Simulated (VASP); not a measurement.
# TePd (Pm-3m) in VASP: notebook

The runs below take TePd through single point, with PBE.

All numbers are computed with VASP 6.6.1; they aren't measurements. Logs are shortened: lines on timing, memory, paths and dates and some standing lists are left out, and cuts for length are marked.

### Step 1. The cell of the first run

The structure is cubic, space group Pm-3m (No. 221). Conventional cell: a = 3.655 Å, b = 3.655 Å, c = 3.655 Å, α = 90.00°, β = 90.00°, γ = 90.00°. Pd (site symmetry m-3m) has 8 Te at 3.17 Å and 6 Pd at 3.66 Å within 4.2 Å. Within 4.2 Å of Te (site symmetry m-3m) lie 8 Pd at 3.17 Å and 6 Te at 3.66 Å.

### Step 2. Single point, PBE

File INCAR:

```
PREC = Accurate ; ENCUT = 500
EDIFF = 1E-6 ; ISMEAR = -1
SIGMA = 0.05 ; LREAL = False
LASPH = True ; NELM = 120
ALGO = Normal ; ISIF = 2
LWAVE = False ; LCHARG = True
GGA = PE ; LELF = True
LVHAR = True ; NBANDS = 15
GGA_COMPAT = False
```

File KPOINTS:

```
Automatic mesh
0
Gamma
  7 7 7
```

File POSCAR:

```
TePd
1.0
    3.6551407951      0.0000000000      0.0000000000
    0.0000000000      3.6551407951      0.0000000000
    0.0000000000      0.0000000000      3.6551407951
Pd Te
1 1
Direct
    0.0000000000      0.0000000000      0.0000000000
    0.5000000000      0.5000000000      0.5000000000
```

Potentials or basis: VASP PAW PBE potentials, release 64 (Pd, Te).

The run is started by

```sh
cat potpaw_PBE.64/Pd/POTCAR potpaw_PBE.64/Te/POTCAR > POTCAR
mpirun -np 1 vasp_std > vasp.out
```

OUTCAR:

```text
PREC = Accurate
   ENCUT = 500
   EDIFF = 1E-6
   ISMEAR = -1
   LREAL = False
   LASPH = True
   NELM = 120
   ISIF = 2
   GGA = PE

 ion  position               nearest neighbor table
   1  0.000  0.000  0.000-   2 3.17   2 3.17   2 3.17   2 3.17   2 3.17   2 3.17   2 3.17   2 3.17

   2  0.500  0.500  0.500-   1 3.17   1 3.17   1 3.17   1 3.17   1 3.17   1 3.17   1 3.17   1 3.17

  LATTYP: Found a simple cubic cell.
 ALAT       =     3.6551407951

  Lattice vectors:

 A1 = (   3.6551407951,   0.0000000000,   0.0000000000)
 A2 = (   0.0000000000,   3.6551407951,   0.0000000000)
 A3 = (   0.0000000000,   0.0000000000,   3.6551407951)

Analysis of symmetry for initial positions (statically):
=====================================================================
 Subroutine PRICEL returns:
 Original cell was already a primitive cell.

 Routine SETGRP: Setting up the symmetry group for a
 simple cubic supercell.

 Subroutine GETGRP returns: Found 48 space group operations
 (whereof 48 operations were pure point group operations)
 out of a pool of 48 trial point group operations.

The static configuration has the point symmetry O_h .

Analysis of symmetry for dynamics (positions and initial velocities):
=====================================================================
 Subroutine PRICEL returns:
 Original cell was already a primitive cell.

 Routine SETGRP: Setting up the symmetry group for a
 simple cubic supercell.

 Subroutine GETGRP returns: Found 48 space group operations
 (whereof 48 operations were pure point group operations)
 out of a pool of 48 trial point group operations.

The dynamic configuration has the point symmetry O_h .

 Subroutine INISYM returns: Found 48 space group operations
 (whereof 48 operations are pure point group operations),
 and found     1 'primitive' translations

----------------------------------------------------------------------------------------

                                     Primitive cell

  volume of cell :      48.8329

  direct lattice vectors                    reciprocal lattice vectors
     3.655140795  0.000000000  0.000000000     0.273587272  0.000000000  0.000000000
     0.000000000  3.655140795  0.000000000     0.000000000  0.273587272  0.000000000
     0.000000000  0.000000000  3.655140795     0.000000000  0.000000000  0.273587272

  length of vectors
     3.655140795  3.655140795  3.655140795     0.273587272  0.273587272  0.273587272

  position of ions in fractional coordinates (direct lattice)
     0.000000000  0.000000000  0.000000000
     0.500000000  0.500000000  0.500000000

  ion indices of the primitive-cell ions
   primitive index   ion index
                 1           1
                 2           2

----------------------------------------------------------------------------------------

 KPOINTS: Automatic mesh

Automatic generation of k-mesh.
 Grid dimensions read from file:
 generate k-points for:    7    7    7

 Generating k-lattice:

  Cartesian coordinates                     Fractional coordinates (reciprocal lattice)
     0.039083896  0.000000000  0.000000000     0.142857143  0.000000000  0.000000000
     0.000000000  0.039083896  0.000000000     0.000000000  0.142857143  0.000000000
     0.000000000  0.000000000  0.039083896     0.000000000  0.000000000  0.142857143

  Length of vectors
     0.039083896  0.039083896  0.039083896

  Shift w.r.t. Gamma in fractional coordinates (k-lattice)
     0.000000000  0.000000000  0.000000000

 Subroutine IBZKPT returns following result:
 ===========================================

 Found     20 irreducible k-points:

 Following reciprocal coordinates:
            Coordinates               Weight
  0.000000  0.000000  0.000000      1.000000
  0.142857  0.000000  0.000000      6.000000
  0.285714  0.000000  0.000000      6.000000
  0.428571  0.000000  0.000000      6.000000
  0.142857  0.142857  0.000000     12.000000
  0.285714  0.142857  0.000000     24.000000
[... 12 lines left out ...]
  0.428571  0.428571  0.285714     24.000000
  0.428571  0.428571  0.428571      8.000000
   k-points           NKPTS =     20   k-points in BZ     NKDIM =     20   number of bands    NBANDS=     15
   number of dos      NEDOS =    301   number of ions     NIONS =      2
   total plane-waves  NPLWV =  21952
   dimension x,y,z NGX =    28 NGY =   28 NGZ =   28
   dimension x,y,z NGXF=    56 NGYF=   56 NGZF=   56
   ions per type =               1   1
   NGX,Y,Z   is equivalent  to a cutoff of  12.74, 12.74, 12.74 a.u.
   NGXF,Y,Z  is equivalent  to a cutoff of  25.47, 25.47, 25.47 a.u.
 SYSTEM =  unknown system
   PREC   = accura    normal or accurate (medium, high low for compatibility)
   ISTART =      0    job   : 0-new  1-cont  2-samecut
   ICHARG =      2    charge: 1-file 2-atom 10-const
   ISPIN  =      1    spin polarized calculation?
   LNONCOLLINEAR =      F non collinear calculations
   LSORBIT =      F    spin-orbit coupling
   LASPH  =      T    aspherical Exc in radial PAW
   ENCUT  =  500.0 eV  36.75 Ry    6.06 a.u.   6.66  6.66  6.66*2*pi/ulx,y,z
   NELM   =    120;   NELMIN=  2; NELMDL= -5     # of ELM steps
   EDIFF  = 0.1E-05   stopping-criterion for ELM
   LREAL  =      F    real-space projection
   EDIFFG = 0.1E-04   stopping-criterion for IOM
   NSW    =      0    number of steps for IOM
   IBRION =     -1    ionic relax: 0-MD 1-quasi-New 2-CG
   NFREE  =      0    steps in history (QN), initial steepest desc. (CG)
   ISIF   =      2    stress and relaxation
   ISYM   =      2    0-nonsym 1-usesym 2-fastsym
   POTIM  = 0.5000    time-step for ionic-motion
   TEBEG  =    0.0;   TEEND  =   0.0 temperature during run
   PSTRESS=    0.0 pullay stress
   NELECT =      16.0000    total number of electrons
   NUPDOWN=      -1.0000    fix difference up-down
   EMIN   =  10.00;   EMAX   =-10.00  energy-range for DOS
   EFERMI =   0.00;   METHOD = LEGACY
   ISMEAR =    -1;   SIGMA  =   0.05  broadening in eV -4-tet -1-fermi 0-gaus
   EFERMI_NEDOS =   21; number of points for ismear=-14 and -15
   IALGO  =     38    algorithm
   IMIX   =      4    mixing-type and parameters
     AMIX     =   0.40;   BMIX     =  1.00
     AMIX_MAG =   1.60;   BMIX_MAG =  1.00
  volume/ion in A,a.u.               =      24.42       164.77
  Fermi-wavevector in a.u.,A,eV,Ry     =   1.128610  2.132764 17.330576  1.273761
  Thomas-Fermi vector in A             =   2.265301
   LORBIT       =      0    0 simple, 1 ext, 2 COOP (PROOUT), +10 PAW based schemes
   GGA     = PE    functional components
   LHFCALC =     F    Hartree Fock is set to
   AEXX    =    0.0000 exact exchange contribution
   IVDW    =     0    specifies the selected vdW correction
   LEPSILON=     F    determine dielectric tensor
   LRPA    =     F    only Hartree local field effects (RPA)
 non-spin polarized calculation
  energy-cutoff  :      500.00
  volume of cell :       48.83
 maximum number of plane-waves:      1262
 NGX is ok and might be reduce to    28
   NGX = 13   NGY = 13   NGZ = 13

 number of electron      16.0000009 magnetization

 Free energy of the ion-electron system (eV)
  ---------------------------------------------------
  ext. energy  EPLUGINS =         0.00000000
  ---------------------------------------------------
  free energy    TOTEN  =        -8.24814013 eV

  energy without entropy =       -8.23578398  energy(sigma->0) =       -8.24196206

 E-fermi :   7.3250     XC(G=0): -10.5691

 val. band max:        7.3153641551   @ k =   0.1429   0.1429   0.0000
 cond. band min:       7.3518722963   @ k =   0.4286   0.4286   0.4286
 fundamental gap:      0.0365081412
 Fermi energy:         7.3250240745

 k-point     1 :       0.0000    0.0000    0.0000
  band No.  band energies     occupation
      1      -5.3981      2.00000
      2       4.4373      2.00000
      3       4.4373      2.00000
      4       5.3611      2.00000
      5       5.3611      2.00000
      6       5.3611      2.00000
      7       6.4889      2.00000
      8       6.4889      2.00000
      9       6.4889      2.00000
     10       8.5293      0.00000
     11      13.5310      0.00000
     12      13.5310      0.00000
     13      19.4195      0.00000
     14      19.4195      0.00000
     15      19.4195      0.00000

 k-point     2 :       0.1429    0.0000    0.0000
  band No.  band energies     occupation
      1      -5.2440      2.00000
      2       4.0628      2.00000
      3       4.4731      2.00000
      4       5.0391      2.00000
      5       5.0391      2.00000
      6       5.3679      2.00000
      7       5.5860      2.00000
      8       6.9883      1.99762
      9       6.9883      1.99762
     10       9.5599      0.00000
     11      13.4827      0.00000
     12      14.3947      0.00000
     13      17.8372      0.00000
     14      17.8372      0.00000
     15      18.2238      0.00000

 k-point     3 :       0.2857    0.0000    0.0000
  band No.  band energies     occupation
      1      -4.8435      2.00000
      2       2.5711      2.00000
      3       4.5557      2.00000
      4       4.6248      2.00000
      5       4.6248      2.00000
      6       5.3833      2.00000
      7       5.5592      2.00000
      8       7.8846      0.00003
      9       7.8846      0.00003
     10      10.5808      0.00000
     11      13.3631      0.00000
     12      15.1107      0.00000
     13      15.7877      0.00000
     14      15.7877      0.00000
     15      17.9406      0.00000
[... 271 lines left out ...]
 k-point    19 :       0.4286    0.4286    0.2857
  band No.  band energies     occupation
      1      -3.2657      2.00000
      2       2.7244      2.00000
      3       2.7347      2.00000
      4       3.7475      2.00000
      5       5.2543      2.00000
      6       5.6523      2.00000
      7       5.8336      2.00000
      8       6.3653      2.00000
      9       7.6094      0.00675
     10       8.9570      0.00000
     11      11.3799      0.00000
     12      11.7124      0.00000
     13      14.3084      0.00000
     14      19.4081      0.00000
     15      22.0405      0.00000

 k-point    20 :       0.4286    0.4286    0.4286
  band No.  band energies     occupation
      1      -2.9083      2.00000
      2       2.6051      2.00000
      3       2.6051      2.00000
      4       2.8375      2.00000
      5       5.7099      2.00000
      6       5.7099      2.00000
      7       6.6528      2.00000
      8       7.3519      0.73779
      9       7.3519      0.73779
     10       9.5647      0.00000
     11       9.9770      0.00000
     12       9.9770      0.00000
     13      12.3320      0.00000
     14      22.5860      0.00000
     15      22.5860      0.00000

------------------------ aborting loop because EDIFF is reached ----------------------------------------

  FORCE on cell =-STRESS in cart. coord.  units (eV):
  Direction    XX          YY          ZZ          XY          YZ          ZX
  --------------------------------------------------------------------------------------
  -------------------------------------------------------------------------------------
  Total       -3.4423657     -3.4423657     -3.4423657      0.0000000      0.0000000      0.0000000
  in kB     -112.9419447   -112.9419447   -112.9419447      0.0000000      0.0000000      0.0000000
  external PRESSURE =    -112.9419447 kB  Pullay stress =       0.0000000 kB

 VOLUME and BASIS-vectors are now :
 -----------------------------------------------------------------------------
  energy-cutoff  :      500.00
  volume of cell :       48.83
      direct lattice vectors                 reciprocal lattice vectors
     3.655140795  0.000000000  0.000000000     0.273587272  0.000000000  0.000000000
     0.000000000  3.655140795  0.000000000     0.000000000  0.273587272  0.000000000
     0.000000000  0.000000000  3.655140795     0.000000000  0.000000000  0.273587272

 POSITION                                       TOTAL-FORCE (eV/Angst)
 -----------------------------------------------------------------------------------
      0.00000      0.00000      0.00000         0.000000      0.000000      0.000000
      1.82757      1.82757      1.82757         0.000000      0.000000      0.000000
 -----------------------------------------------------------------------------------
    total drift:                               -0.000000      0.000000     -0.000000

  FREE ENERGIE OF THE ION-ELECTRON SYSTEM (eV)
  ---------------------------------------------------
  free  energy   TOTEN  =        -8.2481401325 eV

  energy  without entropy=       -8.2357839786  energy(sigma->0) =       -8.24196206
```

It took 27 s on 1 thread of Intel Xeon 8259CL, shared host; peak memory 0.16 GiB.

Results:

- Free energy: -8.2481 eV
- Pressure: -11.3 GPa
- Band gap on the k mesh: zero (band 8 reaches 8.64 eV, above the bottom of band 9 at 6.49 eV)

Caveat: spin-orbit coupling is left out, which moves the levels of the heavy elements.

### Step 3. Single point, PBE

This run uses another cell than the first one, of 25.37 Å³/atom, 1.039 times its volume.

File INCAR:

```
SYSTEM = TePd
  PREC = Accurate
  ENCUT = 500
  EDIFF = 1E-6
  ISMEAR = -1
  SIGMA = 0.05
  LREAL = .FALSE.
  LASPH = .TRUE.
  NELM = 120
  ALGO = Normal
  ISIF = 2
  LWAVE = .FALSE.
  LCHARG = .TRUE.
  GGA = PE
  LELF = .TRUE.
  LVHAR = .TRUE.
  NBANDS = 15
  GGA_COMPAT = .FALSE.
```

File KPOINTS:

```
regular mesh
0
G
  7 7 7
  0 0 0
```

File POSCAR:

```
TePd
1.0
    3.7023091046      0.0000000000      0.0000000000
    0.0000000000      3.7023091046      0.0000000000
    0.0000000000      0.0000000000      3.7023091046
Pd Te
1 1
Direct
    0.0000000000      0.0000000000      0.0000000000
    0.5000000000      0.5000000000      0.5000000000
```

Potentials or basis: VASP PAW PBE potentials, release 64 (Pd, Te).

The run is started by

```sh
cat potpaw_PBE.64/Pd/POTCAR potpaw_PBE.64/Te/POTCAR > POTCAR
mpirun -np 1 vasp_std > vasp.out
```

Run time: 30 s. Hardware: 1 thread of Intel Xeon 8259CL, shared host; peak memory 0.16 GiB.

The run converged. Its results:

```yaml
Free_energy: -8.1063 eV
Pressure: -12.4 GPa
Band_gap_on_the_k_mesh: zero (band 8 reaches 8.03 eV, above the bottom of band 9 at 6.01 eV)
```

Levels at points of the mesh, in eV from the Fermi level:
```tsv
k point	band 4	band 5	band 6	band 7	band 8	band 9	band 10	band 11	band 12	band 13
(0.00, 0.00, 0.00)	-1.84	-1.84	-1.84	-0.78	-0.78	-0.78	1.08	6.21	6.21	11.80
```

Caveat: spin-orbit coupling is left out, which moves the levels of the heavy elements.

(Part 1 of 2 ends here.)
